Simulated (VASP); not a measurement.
VASP runs on GaSe (space group P-6m2) share one base input (PBEsol GGA, plane waves, VASP's PBE PAW potentials (set 64)) and change the settings named in each case.

### POSCAR
```
GaSe
3.773440
  1.0000000000   0.0000000000   0.0000000000
 -0.5000000000   0.8660254304   0.0000000000
  0.0000000000   0.0000000000   4.3781774720
Ga Se
4 4
Cartesian
  0.0000000000   0.0000000000   0.3236348787
  0.0000000000   0.0000000000   4.0545425933
  0.5000005000   0.2886748548   1.8656727661
  0.5000005000   0.2886748548   2.5125047059
  0.5000005000   0.2886748548   3.7484642062
  0.5000005000   0.2886748548   0.6297132658
 -0.0000005000   0.5773505756   2.8187144383
 -0.0000005000   0.5773505756   1.5594630338
```

**INCAR**
```
! general
SYSTEM  = GaSe
PREC    = Accurate
ENCUT   = 300
LREAL   = F   ! projection in real space or not
LASPH   = T   ! aspherical one-centre terms

! electronic loop
EDIFF   = 1E-6   ! SCF stop (eV)
NELM    = 100
ALGO    = Normal   ! blocked Davidson
LMAXMIX = 4

! smearing
ISMEAR  = -1   ! Fermi-Dirac
SIGMA   = 0.02   ! width (eV)

! functional
GGA     = PS   ! PBEsol

! ions
ISIF    = 2

! output
LWAVE   = F
LCHARG  = F
```

**KPOINTS**
```
Automatic mesh
0
Gamma
5 5 1
0 0 0
```

POTCAR, in this order: Ga_d Se (PBE.64 set). Program: vasp_std.

| change | E(σ→0) (eV/atom) | pressure (GPa) | largest force (eV/Å) |
|---|---|---|---|
| base run | -4.1448 | -0.37 | 0.114 |
| GGA removed, POTCAR Ga_d Se (LDA.64 set) | -4.4051 | -2.03 | 0.101 |
| GGA_COMPAT = .FALSE., LNONCOLLINEAR = .TRUE., LSORBIT = .TRUE., MAGMOM = 0.0 0.0 0.0 0.0 0.0 0.0 0.0 0.0 0.0 0.0 0.0 0.0 0.0 0.0 0.0 0.0 0.0 0.0 0.0 0.0 0.0 0.0 0.0 0.0, program vasp_ncl | -4.1572 | (withheld) | (withheld) |
| KPOINTS 3×3×1 Γ-centred mesh | -4.0350 | 0.81 | 0.101 |

What belongs in the gaps?

- GGA_COMPAT = .FALSE., LNONCOLLINEAR = .TRUE., LSORBIT = .TRUE., MAGMOM = 0.0 0.0 0.0 0.0 0.0 0.0 0.0 0.0 0.0 0.0 0.0 0.0 0.0 0.0 0.0 0.0 0.0 0.0 0.0 0.0 0.0 0.0 0.0 0.0, program vasp_ncl, pressure (GPa): -0.35
- GGA_COMPAT = .FALSE., LNONCOLLINEAR = .TRUE., LSORBIT = .TRUE., MAGMOM = 0.0 0.0 0.0 0.0 0.0 0.0 0.0 0.0 0.0 0.0 0.0 0.0 0.0 0.0 0.0 0.0 0.0 0.0 0.0 0.0 0.0 0.0 0.0 0.0, program vasp_ncl, largest force (eV/Å): 0.115

Energies of different potentials or functionals have different zeros.  At 300 eV the pressure can carry a Pulay error.

Left out are runs that ran out of time, are held back, or changed the cell or the kind of run, fixed moments of cells without a moment, rows past the twelfth, gaps on odd meshes, pressures of charged cells and columns that move by less than the noise.

The structure comes from a computed database's GaSe entry (P-6m2); how it stands against other phases isn't given here. The cell was not relaxed at this level, forces remain on its atoms.
